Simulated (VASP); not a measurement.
A cell of CeO₂ (fluorite) near equilibrium:

```xyz
3
Lattice="0.0000 2.7306 2.7306 2.7306 0.0000 2.7306 2.7306 2.7306 0.0000" Properties=species:S:1:pos:R:3 pbc="T T T"
Ce     0.0000     0.0000     0.0000
O      1.3653     1.3653     1.3653
O      4.0959     4.0959     4.0959
```

These are PBE GGA, VASP's PBE PAW potentials (set 64) (plane waves; VASP) values and carry that method's errors.

```json
[
 {"run": "as it is", "ΔE (meV/atom)": "0.0", "σxx": "0.17", "σyy": "0.17", "σzz": "0.17", "largest shear component, with its sign (GPa)": "0.00", "largest force (eV/Å)": "0.000", "gap (eV)": "1.98"},
 {"run": "after one change", "ΔE (meV/atom)": "0.0", "σxx": "0.18", "σyy": "0.18", "σzz": "0.17", "largest shear component, with its sign (GPa)": "-0.25", "largest force (eV/Å)": "0.005", "gap (eV)": "1.97"}
]
```
Stress is in GPa, positive when the cell is compressed; gaps are those on the k-mesh, and 0.00 means metallic.

Problem. Name the change that produced these shifts.
A. shear strain γ_xy = +0.5 %
B. isotropic strain of -3.0 %
C. isotropic strain of +1.0 %
D. shear strain γ_yz = -2.0 %

Solution. A, shear strain γ_xy = +0.5 %

The compound is CeO2 in the fluorite structure. The run is not spin-polarised, so no magnetic state was tried.
